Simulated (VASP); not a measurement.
OSZICAR of a VASP run on CaSr11Ti12O36:

### OSZICAR
```
...
RMM:   7    -0.465598633019E+03   -0.83793E-05   -0.18494E-04   601   0.244E-02    0.241E-02
RMM:   8    -0.465598638015E+03   -0.49955E-05   -0.88880E-05   455   0.152E-02
 102 F= -.46559864E+03 E0= -.46558563E+03  d E =-.124823E-02
       N       E                     dE             d eps       ncg     rms          rms(c)
DAV:   1    -0.465598381392E+03    0.25163E-03   -0.19832E-01   464   0.102E+00    0.903E-02
RMM:   2    -0.465598812656E+03   -0.43126E-03   -0.46146E-03   486   0.177E-01    0.983E-02
RMM:   3    -0.465599081946E+03   -0.26929E-03   -0.11379E-03   598   0.781E-02    0.208E-01
RMM:   4    -0.465598925892E+03    0.15605E-03   -0.29806E-04   620   0.387E-02    0.549E-02
RMM:   5    -0.465598918632E+03    0.72603E-05   -0.12275E-04   559   0.214E-02    0.378E-02
RMM:   6    -0.465598915271E+03    0.33601E-05   -0.84151E-05   502   0.178E-02
 103 F= -.46559892E+03 E0= -.46558592E+03  d E =-.152549E-02
       N       E                     dE             d eps       ncg     rms          rms(c)
DAV:   1    -0.465597147861E+03    0.17708E-02   -0.78350E-01   464   0.203E+00    0.178E-01
RMM:   2    -0.465598723183E+03   -0.15753E-02   -0.17132E-02   472   0.347E-01    0.191E-01
RMM:   3    -0.465599742832E+03   -0.10196E-02   -0.42410E-03   584   0.153E-01    0.402E-01
RMM:   4    -0.465599157763E+03    0.58507E-03   -0.10219E-03   636   0.752E-02    0.116E-01
RMM:   5    -0.465599114042E+03    0.43720E-04   -0.37892E-04   640   0.398E-02    0.751E-02
RMM:   6    -0.465599096401E+03    0.17641E-04   -0.25704E-04   595   0.311E-02    0.293E-02
RMM:   7    -0.465599102148E+03   -0.57468E-05   -0.11912E-04   520   0.191E-02    0.185E-02
RMM:   8    -0.465599104836E+03   -0.26885E-05   -0.53361E-05   397   0.124E-02
 104 F= -.46559910E+03 E0= -.46558612E+03  d E =-.171506E-02
       N       E                     dE             d eps       ncg     rms          rms(c)
DAV:   1    -0.465596868190E+03    0.22340E-02   -0.12620E+00   464   0.257E+00    0.223E-01
RMM:   2    -0.465601768097E+03   -0.48999E-02   -0.27900E-02   470   0.438E-01    0.779E-01
RMM:   3    -0.465600094807E+03    0.16733E-02   -0.69049E-03   581   0.199E-01    0.209E-01
RMM:   4    -0.465600022233E+03    0.72574E-04   -0.15139E-03   663   0.870E-02    0.108E-01
RMM:   5    -0.465600006461E+03    0.15772E-04   -0.62107E-04   652   0.502E-02    0.801E-02
RMM:   6    -0.465599971675E+03    0.34786E-04   -0.35709E-04   640   0.365E-02    0.217E-02
RMM:   7    -0.465599982533E+03   -0.10858E-04   -0.15621E-04   574   0.202E-02    0.126E-02
RMM:   8    -0.465599987934E+03   -0.54007E-05   -0.80073E-05   444   0.139E-02
 105 F= -.46559999E+03 E0= -.46558698E+03  d E =-.883097E-03
       N       E                     dE             d eps       ncg     rms          rms(c)
DAV:   1    -0.465599932933E+03    0.49600E-04   -0.68956E-02   480   0.600E-01    0.535E-02
RMM:   2    -0.465600206178E+03   -0.27325E-03   -0.16801E-03   516   0.104E-01    0.175E-01
RMM:   3    -0.465600128829E+03    0.77349E-04   -0.41042E-04   592   0.466E-02    0.514E-02
RMM:   4    -0.465600127052E+03    0.17777E-05   -0.12190E-04   525   0.222E-02    0.244E-02
RMM:   5    -0.465600128212E+03   -0.11598E-05   -0.58352E-05   407   0.138E-02
 106 F= -.46560013E+03 E0= -.46558712E+03  d E =-.102338E-02
       N       E                     dE             d eps       ncg     rms          rms(c)
DAV:   1    -0.465599605727E+03    0.52132E-03   -0.27229E-01   464   0.119E+00    0.105E-01
RMM:   2    -0.465600601424E+03   -0.99570E-03   -0.60066E-03   478   0.202E-01    0.342E-01
RMM:   3    -0.465600304025E+03    0.29740E-03   -0.14999E-03   584   0.911E-02    0.101E-01
RMM:   4    -0.465600285157E+03    0.18868E-04   -0.33367E-04   627   0.403E-02    0.510E-02
RMM:   5    -0.465600283812E+03    0.13454E-05   -0.15336E-04   560   0.245E-02    0.384E-02
RMM:   6    -0.465600276187E+03    0.76248E-05   -0.91316E-05   495   0.182E-02
 107 F= -.46560028E+03 E0= -.46558725E+03  d E =-.117135E-02
       N       E                     dE             d eps       ncg     rms          rms(c)
DAV:   1    -0.465597501148E+03    0.27827E-02   -0.10922E+00   464   0.239E+00    0.208E-01
RMM:   2    -0.465601634912E+03   -0.41338E-02   -0.24048E-02   470   0.407E-01    0.711E-01
RMM:   3    -0.465600287475E+03    0.13474E-02   -0.59910E-03   584   0.184E-01    0.199E-01
RMM:   4    -0.465600217537E+03    0.69937E-04   -0.12742E-03   657   0.806E-02    0.102E-01
RMM:   5    -0.465600204162E+03    0.13375E-04   -0.53056E-04   645   0.475E-02    0.756E-02
RMM:   6    -0.465600173347E+03    0.30815E-04   -0.31037E-04   615   0.342E-02    0.201E-02
RMM:   7    -0.465600182726E+03   -0.93787E-05   -0.13605E-04   536   0.189E-02    0.117E-02
RMM:   8    -0.465600187301E+03   -0.45752E-05   -0.69605E-05   419   0.130E-02
 108 F= -.46560019E+03 E0= -.46558715E+03  d E =-.108246E-02
       N       E                     dE             d eps       ncg     rms          rms(c)
DAV:   1    -0.465599028276E+03    0.11544E-02   -0.56212E-01   464   0.171E+00    0.146E-01
RMM:   2    -0.465601156986E+03   -0.21287E-02   -0.11979E-02   464   0.290E-01    0.509E-01
RMM:   3    -0.465600391995E+03    0.76499E-03   -0.28216E-03   506   0.131E-01    0.138E-01
RMM:   4    -0.465600353749E+03    0.38246E-04   -0.59188E-04   603   0.575E-02    0.760E-02
RMM:   5    -0.465600336750E+03    0.16999E-04   -0.20608E-04   506   0.325E-02    0.546E-02
RMM:   6    -0.465600315857E+03    0.20893E-04   -0.12553E-04   470   0.242E-02    0.144E-02
RMM:   7    -0.465600317075E+03   -0.12179E-05   -0.36038E-05   333   0.124E-02
 109 F= -.46560032E+03 E0= -.46558729E+03  d E =-.121224E-02
       N       E                     dE             d eps       ncg     rms          rms(c)
DAV:   1    -0.465598214637E+03    0.21012E-02   -0.13602E+00   464   0.267E+00    0.234E-01
RMM:   2    -0.465602233078E+03   -0.40184E-02   -0.29203E-02   468   0.452E-01    0.623E-01
RMM:   3    -0.465601685522E+03    0.54756E-03   -0.72101E-03   561   0.202E-01    0.278E-01
RMM:   4    -0.465601479521E+03    0.20600E-03   -0.14368E-03   645   0.887E-02    0.130E-01
RMM:   5    -0.465601416482E+03    0.63038E-04   -0.55491E-04   618   0.510E-02    0.911E-02
RMM:   6    -0.465601378952E+03    0.37530E-04   -0.34439E-04   599   0.390E-02    0.268E-02
RMM:   7    -0.465601385524E+03   -0.65715E-05   -0.13199E-04   574   0.208E-02    0.162E-02
RMM:   8    -0.465601388252E+03   -0.27280E-05   -0.61922E-05   416   0.126E-02
 110 F= -.46560139E+03 E0= -.46558838E+03  d E =-.107118E-02
       N       E                     dE             d eps       ncg     rms          rms(c)
DAV:   1    -0.465601019465E+03    0.36606E-03   -0.23541E-01   464   0.111E+00    0.100E-01
RMM:   2    -0.465601727670E+03   -0.70821E-03   -0.53288E-03   479   0.190E-01    0.252E-01
RMM:   3    -0.465601665010E+03    0.62659E-04   -0.13650E-03   601   0.854E-02    0.123E-01
RMM:   4    -0.465601627483E+03    0.37527E-04   -0.29465E-04   638   0.380E-02    0.532E-02
RMM:   5    -0.465601620889E+03    0.65943E-05   -0.13227E-04   568   0.231E-02    0.379E-02
RMM:   6    -0.465601616743E+03    0.41458E-05   -0.79748E-05   506   0.177E-02
 111 F= -.46560162E+03 E0= -.46558862E+03  d E =-.129967E-02
       N       E                     dE             d eps       ncg     rms          rms(c)
DAV:   1    -0.465599396079E+03    0.22248E-02   -0.93572E-01   464   0.221E+00    0.199E-01
RMM:   2    -0.465602193066E+03   -0.27970E-02   -0.20612E-02   473   0.377E-01    0.515E-01
RMM:   3    -0.465601873847E+03    0.31922E-03   -0.52513E-03   590   0.169E-01    0.241E-01
RMM:   4    -0.465601721673E+03    0.15217E-03   -0.10692E-03   661   0.749E-02    0.107E-01
RMM:   5    -0.465601690756E+03    0.30917E-04   -0.45578E-04   648   0.443E-02    0.752E-02
RMM:   6    -0.465601671467E+03    0.19289E-04   -0.26986E-04   613   0.328E-02    0.221E-02
RMM:   7    -0.465601678906E+03   -0.74390E-05   -0.12379E-04   528   0.187E-02    0.132E-02
RMM:   8    -0.465601682458E+03   -0.35524E-05   -0.64346E-05   412   0.128E-02
 112 F= -.46560168E+03 E0= -.46558871E+03  d E =-.136538E-02
       N       E                     dE             d eps       ncg     rms          rms(c)
DAV:   1    -0.465601230470E+03    0.44844E-03   -0.22404E-01   464   0.108E+00    0.941E-02
RMM:   2    -0.465601900935E+03   -0.67046E-03   -0.47247E-03   468   0.182E-01    0.258E-01
RMM:   3    -0.465601784497E+03    0.11644E-03   -0.11141E-03   500   0.814E-02    0.112E-01
RMM:   4    -0.465601750297E+03    0.34200E-04   -0.21865E-04   532   0.363E-02    0.541E-02
RMM:   5    -0.465601737924E+03    0.12372E-04   -0.78584E-05   432   0.212E-02    0.372E-02
RMM:   6    -0.465601731004E+03    0.69204E-05   -0.48525E-05   386   0.165E-02
 113 F= -.46560173E+03 E0= -.46558875E+03  d E =-.141393E-02
       N       E                     dE             d eps       ncg     rms          rms(c)
DAV:   1    -0.465600446703E+03    0.12912E-02   -0.86925E-01   464   0.214E+00    0.184E-01
RMM:   2    -0.465603508891E+03   -0.30622E-02   -0.18945E-02   466   0.368E-01    0.604E-01
RMM:   3    -0.465602610964E+03    0.89793E-03   -0.46558E-03   559   0.166E-01    0.178E-01
RMM:   4    -0.465602557389E+03    0.53575E-04   -0.95989E-04   644   0.723E-02    0.113E-01
RMM:   5    -0.465602527830E+03    0.29558E-04   -0.37099E-04   605   0.422E-02    0.800E-02
RMM:   6    -0.465602485230E+03    0.42600E-04   -0.24318E-04   571   0.334E-02    0.187E-02
RMM:   7    -0.465602492070E+03   -0.68396E-05   -0.95898E-05   495   0.172E-02
 114 F= -.46560249E+03 E0= -.46558947E+03  d E =-.761066E-03
```

**Question.** Which electronic solver shows in the log?

**Answer.** Each ionic step shown opens with blocked Davidson (DAV) and goes on with RMM-DIIS (RMM). The INCAR had ALGO = Fast.

**Question.** Can the final energy be trusted as converged?

**Answer.** Self-consistency was reached at the last ionic step, though not at every earlier one. The relaxation stopped with EDIFF = 1E-5, NELM = 100, NSW = 120 and EDIFFG = -0.03 after 114 ionic steps (PBE GGA, plane waves, VASP's PBE PAW potentials (set 64)).  The cell is charged, with a uniform compensating background. The supercell is sampled at Γ alone, which is coarse: total energies, pressure and levels can be off, energies of defects by several tenths of an eV.

The cell is a supercell with a defect, built from SrTiO3 (cubic perovskite, the ideal cubic form; the compound is cubic at room temperature and distorts at low temperature): Ca_Sr, charge -2. Ca and Sr have the same valence, so the two added electrons go into levels at the conduction-band edge and not into an acceptor level of the defect. The run is not spin-polarised, so no state with unpaired spins was tried.
